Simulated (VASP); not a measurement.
# FH (HF molecule) in VASP: notebook

The runs below take FH (HF molecule) through single point, relaxation of the atoms, with HSE06.

Everything below comes from runs of VASP 6.6.1. Logs are shortened: lines on timing, memory, paths and dates and some standing lists are left out, and cuts for length are marked.

## (1) The cell of the first run

The cell holds a molecule in a box, 2 atoms: a = 11.000 Å, b = 11.500 Å, c = 12.000 Å, α = 90.00°, β = 90.00°, γ = 90.00°.

## (2) Single point, HSE06

File POSCAR:

```
HF
1.0
   11.0000000000      0.0000000000      0.0000000000
    0.0000000000     11.5000000000      0.0000000000
    0.0000000000      0.0000000000     12.0000000000
F H
1 1
Direct
    0.5000000000      0.5000000000      0.5382820054
    0.5000000000      0.5000000000      0.4617179946
```

File INCAR.step1:

```
PREC = Accurate
ENCUT = 520
EDIFF = 1E-5
ISMEAR = 0
SIGMA = 0.01
LREAL = F
LASPH = T
NELM = 100
ALGO = Normal
ISIF = 2
LWAVE = T
LCHARG = F
NBANDS = 11
GGA = PE
LUSENCCL = F
```

File INCAR.step2:

```
PREC = Accurate
ENCUT = 520
EDIFF = 1E-6
ISMEAR = 0
SIGMA = 0.01
LREAL = F
LASPH = T
NELM = 100
ALGO = Normal
ISIF = 2
LWAVE = F
LCHARG = F
GGA = PE
LHFCALC = T
HFSCREEN = 0.2079
PRECFOCK = Normal
NBANDS = 11
ISTART = 1
LUSENCCL = F
```

File KPOINTS:

```
regular mesh
0
Gamma
  1 1 1
```

Potentials or basis: VASP PAW PBE potentials, release 64 (F, H).

Launch:

```
cat potpaw_PBE.64/F/POTCAR potpaw_PBE.64/H/POTCAR > POTCAR
cp INCAR.step1 INCAR
mpirun -np 1 vasp_gam > vasp.out
cp INCAR.step2 INCAR
mpirun -np 1 vasp_gam > vasp.out
```

OUTCAR:

```text
PREC = Accurate
   ENCUT = 520
   EDIFF = 1E-6
   ISMEAR = 0
   LREAL = F
   LASPH = T
   NELM = 100
   ISIF = 2
   GGA = PE
   LHFCALC = T
   HFSCREEN = 0.2079
   PRECFOCK = Normal
   ISTART = 1

 ion  position               nearest neighbor table
   1  0.500  0.500  0.538-   2 0.92
   2  0.500  0.500  0.462-   1 0.92

  LATTYP: Found a simple orthorhombic cell.
 ALAT       =    11.0000000000
 B/A-ratio  =     1.0454545455
 C/A-ratio  =     1.0909090909

  Lattice vectors:

 A1 = (  11.0000000000,   0.0000000000,   0.0000000000)
 A2 = (   0.0000000000,  11.5000000000,   0.0000000000)
 A3 = (   0.0000000000,   0.0000000000,  12.0000000000)

Analysis of symmetry for initial positions (statically):
=====================================================================
 Subroutine PRICEL returns:
 Original cell was already a primitive cell.

 Routine SETGRP: Setting up the symmetry group for a
 simple orthorhombic supercell.

 Subroutine GETGRP returns: Found  4 space group operations
 (whereof  4 operations were pure point group operations)
 out of a pool of  8 trial point group operations.

The static configuration has the point symmetry C_2v.

Analysis of symmetry for dynamics (positions and initial velocities):
=====================================================================
 Subroutine PRICEL returns:
 Original cell was already a primitive cell.

 Routine SETGRP: Setting up the symmetry group for a
 simple orthorhombic supercell.

 Subroutine GETGRP returns: Found  4 space group operations
 (whereof  4 operations were pure point group operations)
 out of a pool of  8 trial point group operations.

The dynamic configuration has the point symmetry C_2v.

 Subroutine INISYM returns: Found  4 space group operations
 (whereof  4 operations are pure point group operations),
 and found     1 'primitive' translations

----------------------------------------------------------------------------------------

                                     Primitive cell

  volume of cell :    1518.0000

  direct lattice vectors                    reciprocal lattice vectors
    11.000000000  0.000000000  0.000000000     0.090909091  0.000000000  0.000000000
[... 65 lines left out ...]
   NSW    =      0    number of steps for IOM
   IBRION =     -1    ionic relax: 0-MD 1-quasi-New 2-CG
   NFREE  =      0    steps in history (QN), initial steepest desc. (CG)
   ISIF   =      2    stress and relaxation
   ISYM   =      3    0-nonsym 1-usesym 2-fastsym
   POTIM  = 0.5000    time-step for ionic-motion
   TEBEG  =    0.0;   TEEND  =   0.0 temperature during run
   PSTRESS=    0.0 pullay stress
   NELECT =       8.0000    total number of electrons
   NUPDOWN=      -1.0000    fix difference up-down
   EMIN   =  10.00;   EMAX   =-10.00  energy-range for DOS
   EFERMI =   0.00;   METHOD = LEGACY
   ISMEAR =     0;   SIGMA  =   0.01  broadening in eV -4-tet -1-fermi 0-gaus
   EFERMI_NEDOS =   21; number of points for ismear=-14 and -15
   IALGO  =     38    algorithm
   IMIX   =      1    mixing-type and parameters
     AMIX     =   0.40;   BMIX     =  1.00
     AMIX_MAG =   1.60;   BMIX_MAG =  1.00
  volume/ion in A,a.u.               =     759.00      5121.98
  Fermi-wavevector in a.u.,A,eV,Ry     =   0.284892  0.538369  1.104299  0.081164
  Thomas-Fermi vector in A             =   1.138136
   LORBIT       =      0    0 simple, 1 ext, 2 COOP (PROOUT), +10 PAW based schemes
   GGA     = PE    functional components
   LHFCALC =     T    Hartree Fock is set to
   PRECFOCK=normal    Normal, Fast or Accurate (Low or Medium for compatibility)
   ENCUT4O =  -1.0   cutoff for four orbital integrals eV
   NKREDX  =     1    reduce k-point grid by
   NKREDY  =     1    reduce k-point grid by
   NKREDZ  =     1    reduce k-point grid by
   AEXX    =    0.2500 exact exchange contribution
   HFSCREEN=    0.2079 screening length (either q_TF or 0.3 A-1)
   HFSCREENC=   0.2079 screening length for correlation (either q_TF or 0.3 A-1)
   ENCUTFOCK=  -1.0 apply spherical cutoff to Coloumb kernel
   IVDW    =     0    specifies the selected vdW correction
   LEPSILON=     F    determine dielectric tensor
   LRPA    =     F    only Hartree local field effects (RPA)
 non-spin polarized calculation
 Gauss-broadening in eV      SIGMA  =   0.01
  energy-cutoff  :      520.00
  volume of cell :     1518.00
 maximum number of plane-waves:     20458
 NGX is ok and might be reduce to    84
  NGX = 64; NGY = 70; NGZ = 70

 number of electron       7.9999999 magnetization

 Free energy of the ion-electron system (eV)
  ---------------------------------------------------
  ext. energy  EPLUGINS =         0.00000000
  ---------------------------------------------------
  free energy    TOTEN  =       -10.01370090 eV

  energy without entropy =      -10.01370090  energy(sigma->0) =      -10.01370090

 E-fermi : -11.2564     XC(G=0):  -0.2817

 val. band max:      -11.3567236729   @ k =   0.0000   0.0000   0.0000
 cond. band min:      -0.6564946147   @ k =   0.0000   0.0000   0.0000
 fundamental gap:     10.7002290582
 Fermi energy:       -11.2564411486

 k-point     1 :       0.0000    0.0000    0.0000
  band No.  band energies     occupation
      1     -33.2956      2.00000
      2     -15.0143      2.00000
      3     -11.3568      2.00000
      4     -11.3567      2.00000
      5      -0.6565      0.00000
      6       0.2996      0.00000
      7       0.8973      0.00000
      8       0.9388      0.00000
      9       1.0316      0.00000
     10       1.0317      0.00000
     11       1.1271      0.00000

------------------------ aborting loop because EDIFF is reached ----------------------------------------

  FORCE on cell =-STRESS in cart. coord.  units (eV):
  Direction    XX          YY          ZZ          XY          YZ          ZX
  --------------------------------------------------------------------------------------
  -------------------------------------------------------------------------------------
  Total       -0.0546293     -0.0542012      0.3769434      0.0000000      0.0000000      0.0000000
  in kB       -0.0576586     -0.0572068      0.3978459      0.0000000      0.0000000      0.0000000
  external PRESSURE =       0.0943268 kB  Pullay stress =       0.0000000 kB

 VOLUME and BASIS-vectors are now :
 -----------------------------------------------------------------------------
  energy-cutoff  :      520.00
  volume of cell :     1518.00
      direct lattice vectors                 reciprocal lattice vectors
    11.000000000  0.000000000  0.000000000     0.090909091  0.000000000  0.000000000
     0.000000000 11.500000000  0.000000000     0.000000000  0.086956522  0.000000000
     0.000000000  0.000000000 12.000000000     0.000000000  0.000000000  0.083333333

 POSITION                                       TOTAL-FORCE (eV/Angst)
 -----------------------------------------------------------------------------------
      5.50000      5.75000      6.45938         0.000000      0.000000      0.481617
      5.50000      5.75000      5.54062         0.000000      0.000000     -0.481617
 -----------------------------------------------------------------------------------
    total drift:                               -0.000000      0.000000     -0.000726

  FREE ENERGIE OF THE ION-ELECTRON SYSTEM (eV)
  ---------------------------------------------------
  free  energy   TOTEN  =       -10.0137008957 eV

  energy  without entropy=      -10.0137008957  energy(sigma->0) =      -10.01370090
```

OUTCAR.step1:

```text
PREC = Accurate
   ENCUT = 520
   EDIFF = 1E-5
   ISMEAR = 0
   LREAL = F
   LASPH = T
[... 211 lines left out ...]
 -----------------------------------------------------------------------------------
      5.50000      5.75000      6.45938         0.000000      0.000000      1.148130
      5.50000      5.75000      5.54062         0.000000      0.000000     -1.148130
 -----------------------------------------------------------------------------------
    total drift:                                0.000000      0.000000     -0.000888

  FREE ENERGIE OF THE ION-ELECTRON SYSTEM (eV)
  ---------------------------------------------------
  free  energy   TOTEN  =        -7.8825607496 eV

  energy  without entropy=       -7.8825607496  energy(sigma->0) =       -7.88256075
```

Wall time 62 s (1 × NVIDIA H100 80GB with 1 thread of AMD EPYC 7R13 (Zen 3), shared host); peak memory 1.7 GiB.

Results:

```
Free energy                     : -10.0137 eV
Largest force                   : 0.482 eV/Å
Gap between the frontier levels : 10.70 eV
```

Forces in eV/Å, atoms in the order of the input:
```
F    0.000  0.000  0.482
H    0.000  0.000 -0.482
```

Caveat: the PAW data sets were made with another functional, which shifts forces and pressure a little.

## (3) Relaxation of the atoms, HSE06

File POSCAR:

```
HF
1.0
   11.0000000000      0.0000000000      0.0000000000
    0.0000000000     11.5000000000      0.0000000000
    0.0000000000      0.0000000000     12.0000000000
F H
1 1
Direct
    0.5000000000      0.5000000000      0.5389120000
    0.5000000000      0.5000000000      0.4610880000
```

File INCAR.step1:

```
ALGO = Normal
EDIFF = 1E-5
ENCUT = 520
GGA = PE
ISMEAR = 0
LASPH = T
LCHARG = F
LREAL = F
LUSENCCL = F
LWAVE = T
NBANDS = 11
NELM = 100
PREC = Accurate
SIGMA = 0.01
```

File INCAR.step2:

```
ALGO = Normal
EDIFF = 1E-7
EDIFFG = -0.01
ENCUT = 520
GGA = PE
HFSCREEN = 0.2079
IBRION = 2
ISIF = 2
ISMEAR = 0
ISTART = 1
LASPH = T
LCHARG = F
LHFCALC = T
LREAL = F
LUSENCCL = F
LWAVE = F
NELM = 100
NSW = 80
PREC = Accurate
PRECFOCK = Normal
SIGMA = 0.01
```

File KPOINTS:

```
k-points
0
Gamma
  1 1 1
```

Potentials or basis: VASP PAW PBE potentials, release 64 (F, H).

Launch:

```
cat potpaw_PBE.64/F/POTCAR potpaw_PBE.64/H/POTCAR > POTCAR
cp INCAR.step1 INCAR
mpirun -np 1 vasp_gam > vasp.out
cp INCAR.step2 INCAR
mpirun -np 1 vasp_gam > vasp.out
```

Wall time 2.8 min (1 × NVIDIA H100 80GB with 1 thread of AMD EPYC 7R13 (Zen 3), shared host); peak memory 1.7 GiB.

Results (log left out):

```
Free energy                     : -10.0155 eV
Energy gained by relaxing       : 0.9 meV/atom
Ionic steps                     : 3
Gap between the frontier levels : 10.67 eV
```

Forces in eV/Å, atoms in the order of the input:
```
F    0.000  0.000  0.003
H    0.000  0.000 -0.003
```

The path:
```tsv
step	energy change (eV)	largest force (eV/Å)	pressure (GPa)
1	0.0000	0.4545	-0.02
2	0.0432	2.6041	0.08
3	-0.0017	0.0028	-0.01
```

Final structure:
```
CELL_PARAMETERS angstrom
11.00000 0.00000 0.00000
0.00000 11.50000 0.00000
0.00000 0.00000 12.00000
ATOMIC_POSITIONS crystal
F 0.50000 0.50000 0.53859
H 0.50000 0.50000 0.46141
```

Levels at points of the mesh, in eV from the valence-band top:
```tsv
k point	band 1	band 2	band 3	band 4	band 5	band 6	band 7	band 8
(0.00, 0.00, 0.00)	-21.89	-3.63	0.00	0.00	10.67	11.67	12.25	12.29
```

Caveat: the PAW data sets were made with another functional, which shifts forces and pressure a little.
